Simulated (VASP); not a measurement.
Computed with LDA (Ceperley-Alder, Perdew-Zunger), VASP's LDA PAW potentials (set 64) (plane waves; VASP).

VASP input:

File POSCAR:
```
ZrSe2
1
    1.8301137030    -3.1698501297     0.0000000000
    1.8301137030     3.1698501297     0.0000000000
    0.0000000000     0.0000000000     5.8912841125
Zr Se
1 2
Direct
  0.0000000000   1.0000000000   0.0000000000
  0.3333330000   0.6666670000   0.2663425151
  0.6666670000   0.3333330000   0.7336574849
```

INCAR:
```
SYSTEM = ZrSe2
PREC = Accurate; ENCUT = 520; LREAL = .False.
LASPH = .True.
EDIFF = 1E-7; NELM = 100; ALGO = Normal
LMAXMIX = 4
ISMEAR = 1; SIGMA = 0.1
IBRION = 2; NSW = 30; ISIF = 4
EDIFFG = -0.01
LWAVE = .False.; LCHARG = .False.
```

KPOINTS:
```
K-points
0
gamma
  11 11 6
0 0 0
```

POTCAR, in this order: Zr_sv Se (LDA.64 set). Program: vasp_std.

What VASP printed:

**OUTCAR**
```
 ion  position               nearest neighbor table
   1  0.000  0.000  0.000-   2 2.63   3 2.63   3 2.63   2 2.63   3 2.63   2 2.63
   2  0.333  0.667  0.266-   1 2.63   1 2.63   1 2.63
   3  0.667  0.333  0.734-   1 2.63   1 2.63   1 2.63
  LATTYP: Found a hexagonal cell.
 ALAT       =     3.6602275900
 C/A-ratio  =     1.6095403817
 Subroutine PRICEL returns:
 Original cell was already a primitive cell.
 Subroutine GETGRP returns: Found 12 space group operations
The static configuration has the point symmetry D_3d.
The dynamic configuration has the point symmetry D_3d.
 Subroutine INISYM returns: Found 12 space group operations
 Subroutine IBZKPT returns following result:
 Found     84 irreducible k-points:

 Following reciprocal coordinates:
            Coordinates               Weight
  0.000000  0.000000  0.000000      1.000000
  0.090909 -0.000000  0.000000      6.000000
  0.181818  0.000000  0.000000      6.000000
  0.272727  0.000000  0.000000      6.000000
  0.363636 -0.000000  0.000000      6.000000
  0.454545  0.000000  0.000000      6.000000
  0.090909  0.090909  0.000000      6.000000
...
```

**OSZICAR**
```
       N       E                     dE             d eps       ncg     rms          rms(c)
DAV:   1     0.168949650840E+03    0.16895E+03   -0.11971E+04  2688   0.138E+03
DAV:   2    -0.134319435746E+02   -0.18238E+03   -0.18006E+03  3504   0.312E+02
DAV:   3    -0.228115857337E+02   -0.93796E+01   -0.93467E+01  4696   0.646E+01
DAV:   4    -0.230141716792E+02   -0.20259E+00   -0.20256E+00  3528   0.832E+00
DAV:   5    -0.230172170655E+02   -0.30454E-02   -0.30453E-02  4328   0.830E-01    0.160E+01
DAV:   6    -0.217378129089E+02    0.12794E+01   -0.61956E+00  3192   0.135E+01    0.679E+00
DAV:   7    -0.216477020270E+02    0.90111E-01   -0.53649E-01  3160   0.429E+00    0.298E+00
DAV:   8    -0.216396573379E+02    0.80447E-02   -0.98093E-02  3848   0.182E+00    0.548E-01
DAV:   9    -0.216384819315E+02    0.11754E-02   -0.12690E-02  3096   0.887E-01    0.204E-01
DAV:  10    -0.216385253456E+02   -0.43414E-04   -0.11993E-03  4280   0.239E-01    0.806E-02
DAV:  11    -0.216385066544E+02    0.18691E-04   -0.12630E-04  3376   0.634E-02    0.250E-02
DAV:  12    -0.216385054427E+02    0.12117E-05   -0.18877E-05  3344   0.339E-02    0.362E-03
DAV:  13    -0.216385052541E+02    0.18863E-06   -0.13751E-06  3920   0.681E-03    0.174E-03
DAV:  14    -0.216385052820E+02   -0.27883E-07   -0.11588E-07  2400   0.289E-03
   1 F= -.21638505E+02 E0= -.21638469E+02  d E =-.216385E+02
       N       E                     dE             d eps       ncg     rms          rms(c)
DAV:   1    -0.216457610077E+02   -0.72558E-02   -0.55758E-01  2688   0.368E+00    0.452E-01
DAV:   2    -0.216476081952E+02   -0.18472E-02   -0.21913E-02  3640   0.756E-01    0.192E-01
DAV:   3    -0.216475571026E+02    0.51093E-04   -0.29495E-04  3152   0.101E-01    0.116E-01
DAV:   4    -0.216475493117E+02    0.77909E-05   -0.11176E-04  3584   0.562E-02    0.158E-02
DAV:   5    -0.216475472669E+02    0.20448E-05   -0.16770E-05  3272   0.232E-02    0.774E-03
DAV:   6    -0.216475467557E+02    0.51126E-06   -0.22224E-06  3264   0.891E-03    0.399E-03
DAV:   7    -0.216475467487E+02    0.69699E-08   -0.30675E-07  3272   0.310E-03
   2 F= -.21647547E+02 E0= -.21647540E+02  d E =-.904147E-02
       N       E                     dE             d eps       ncg     rms          rms(c)
DAV:   1    -0.216485640306E+02   -0.10173E-02   -0.30434E-01  2688   0.272E+00    0.332E-01
DAV:   2    -0.216495868991E+02   -0.10229E-02   -0.12110E-02  3688   0.560E-01    0.139E-01
DAV:   3    -0.216495590822E+02    0.27817E-04   -0.15311E-04  3152   0.730E-02    0.850E-02
DAV:   4    -0.216495547200E+02    0.43622E-05   -0.61530E-05  3600   0.415E-02    0.112E-02
DAV:   5    -0.216495535980E+02    0.11221E-05   -0.93969E-06  3168   0.171E-02    0.579E-03
DAV:   6    -0.216495533138E+02    0.28418E-06   -0.11982E-06  3216   0.652E-03    0.301E-03
DAV:   7    -0.216495533080E+02    0.57623E-08   -0.17064E-07  2568   0.230E-03
   3 F= -.21649553E+02 E0= -.21649575E+02  d E =-.110480E-01
       N       E                     dE             d eps       ncg     rms          rms(c)
DAV:   1    -0.216525396344E+02   -0.29863E-02   -0.13708E-01  2688   0.291E+00    0.259E-01
DAV:   2    -0.216507016909E+02    0.18379E-02   -0.10345E-02  3272   0.615E-01    0.134E-01
DAV:   3    -0.216503933611E+02    0.30833E-03   -0.75722E-04  3440   0.185E-01    0.586E-02
DAV:   4    -0.216503036240E+02    0.89737E-04   -0.22467E-04  3544   0.109E-01    0.173E-02
DAV:   5    -0.216503016767E+02    0.19473E-05   -0.20285E-05  3112   0.306E-02    0.738E-03
DAV:   6    -0.216503015246E+02    0.15208E-06   -0.13157E-06  3704   0.704E-03    0.399E-03
DAV:   7    -0.216503014779E+02    0.46757E-07   -0.28308E-07  2344   0.312E-03
   4 F= -.21650301E+02 E0= -.21650338E+02  d E =-.748170E-03
       N       E                     dE             d eps       ncg     rms          rms(c)
DAV:   1    -0.216517591873E+02   -0.14577E-02   -0.79487E-02  2688   0.222E+00    0.197E-01
DAV:   2    -0.216506996063E+02    0.10596E-02   -0.58963E-03  3264   0.466E-01    0.102E-01
DAV:   3    -0.216505216962E+02    0.17791E-03   -0.42509E-04  3432   0.139E-01    0.443E-02
DAV:   4    -0.216504707846E+02    0.50912E-04   -0.12579E-04  3592   0.817E-02    0.130E-02
DAV:   5    -0.216504696811E+02    0.11034E-05   -0.11830E-05  3072   0.232E-02    0.564E-03
DAV:   6    -0.216504695781E+02    0.10305E-06   -0.78869E-07  3672   0.545E-03    0.304E-03
DAV:   7    -0.216504695490E+02    0.29089E-07   -0.18529E-07  1944   0.252E-03
   5 F= -.21650470E+02 E0= -.21650518E+02  d E =-.916241E-03
```

File OUTCAR:
```
------------------------ aborting loop because EDIFF is reached ----------------------------------------
  FORCE on cell =-STRESS in cart. coord.  units (eV):
  Direction    XX          YY          ZZ          XY          YZ          ZX
  --------------------------------------------------------------------------------------
  Total        0.4872137      0.4872138      0.4918707     -0.0000000     -0.0000000      0.0000000
  in kB       11.4201894     11.4201912     11.5293494     -0.0000000     -0.0000000      0.0000000
  external PRESSURE =      11.4565767 kB  Pullay stress =       0.0000000 kB
  volume of cell :       68.35
      direct lattice vectors                 reciprocal lattice vectors
     1.835361789 -3.178940108  0.000000000     0.272425852 -0.157285127  0.000000000
     1.835361789  3.178940108  0.000000000     0.272425852  0.157285127 -0.000000000
     0.000000000  0.000000000  5.857640821    -0.000000000 -0.000000000  0.170717193
  FREE ENERGIE OF THE ION-ELECTRON SYSTEM (eV)
  ---------------------------------------------------
  free  energy   TOTEN  =       -21.6504695490 eV

  energy  without entropy=      -21.6506160600  energy(sigma->0) =      -21.65051839

 reached required accuracy - stopping structural energy minimisation
```
(Selected blocks of OUTCAR.)

CONTCAR:
```
ZrSe2
   1.00000000000000
     1.8353617892045990   -3.1789401075225188    0.0000000000000000
     1.8353617892045990    3.1789401075225188    0.0000000000000000
     0.0000000000000000    0.0000000000000000    5.8576408211124411
  Zr              Se
     1     2
Direct
     0.0000000000000000    0.0000000000000000    0.0000000000000000
     0.3333330000000032    0.6666669999999968    0.2719775135303184
     0.6666669999999968    0.3333330000000032    0.7280224864696816
```

File OUTCAR:
```
 val. band max:        5.5598077069   @ k =   0.4545   0.0000   0.5000

 cond. band min:       5.6274706527   @ k =   0.0000   0.4545   0.3333


 Fermi energy:         5.6265247158

 k-point     1 :       0.0000    0.0000    0.0000
  band No.  band energies     occupation
      1     -43.4407      2.00000
      2     -21.6951      2.00000
      3     -21.5462      2.00000
      4     -21.5462      2.00000
      5      -8.2231      2.00000
      6      -6.5479      2.00000
      7       0.1372      2.00000
      8       2.8391      2.00000
      9       2.8391      2.00000
     10       5.6483      0.64055
     11       5.6483      0.64042
     12       5.8500     -0.00697
     13       6.5978     -0.00000
     14       6.5978     -0.00000
     15       6.7938     -0.00000
     16       9.6503      0.00000

 k-point     2 :       0.0909   -0.0000    0.0000
  band No.  band energies     occupation
      1     -43.4391      2.00000
      2     -21.6898      2.00000
      3     -21.5682      2.00000
      4     -21.5509      2.00000
      5      -8.1350      2.00000
      6      -6.5587      2.00000
      7       0.2682      2.00000
      8       2.7072      2.00000
      9       2.8851      2.00000
     10       4.8396      2.00000
     11       5.2706      2.00001
     12       5.7236     -0.04371
     13       6.6079     -0.00000
     14       6.9549     -0.00000
     15       7.0109     -0.00000
     16       9.4653      0.00000

 k-point     3 :       0.1818    0.0000    0.0000
  band No.  band energies     occupation
      1     -43.4349      2.00000
      2     -21.6758      2.00000
      3     -21.6261      2.00000
      4     -21.5633      2.00000
      5      -7.8880      2.00000
      6      -6.5881      2.00000
      7       0.6383      2.00000
      8       2.4333      2.00000
      9       2.9931      2.00000
     10       3.5117      2.00000
     11       4.7207      2.00000
     12       5.2296      2.00000
     13       6.3860     -0.00000
...
```

The compound is ZrSe2 in the 1T layered structure. This cell is one point of a volume scan, at 0.97 of the reference volume. Symmetry was kept, so distortions that lower it aren't found.
